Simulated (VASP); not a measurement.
Data:

```xyz
2
Lattice="0.0000 2.9368 2.9368 2.9368 0.0000 2.9368 2.9368 2.9368 0.0000" Properties=species:S:1:pos:R:3 pbc="T T T"
Cd     0.0000     0.0000     0.0000
S      1.4684     1.4684     1.4684
```

Computed with r2SCAN meta-GGA, VASP's PBE PAW potentials (set 64) (plane waves; VASP). Run with 480 eV cut-off, 8×8×8 Γ-centred mesh, Gaussian smearing of 0.050 eV, potentials Cd S.

Each relaxation starts from this cell, which is not the zero-pressure one at this level: it is already under 0.41 GPa, so the changes below are smaller than those from zero pressure. Other phases were not tried, though real CdS turns to rock salt well below 10 GPa.

Problem. The cell is relaxed at 1 GPa. What happens?

Solution. The volume per atom goes from 25.33 to 25.09 Å³ (-0.9 %), and the cell becomes a = 5.855 Å, b = 5.855 Å, c = 5.855 Å, α = 90.00°, β = 90.00°, γ = 90.00°, space group F-43m. The gap on the mesh goes from 1.54 to 1.57 eV.

Problem. The cell is relaxed at 10 GPa. What happens?

Solution. The volume per atom goes from 25.33 to 22.51 Å³ (-11.1 %), and the cell becomes a = b = c = 5.6473 Å, α = β = γ = 90.00°, space group F-43m. The gap on the mesh goes from 1.54 to 1.81 eV.

Failed runs are left out, and for metals the shear rows, which the mesh's noise covers.

The compound is CdS in the zinc blende structure, a metastable form; wurtzite is the usual one.
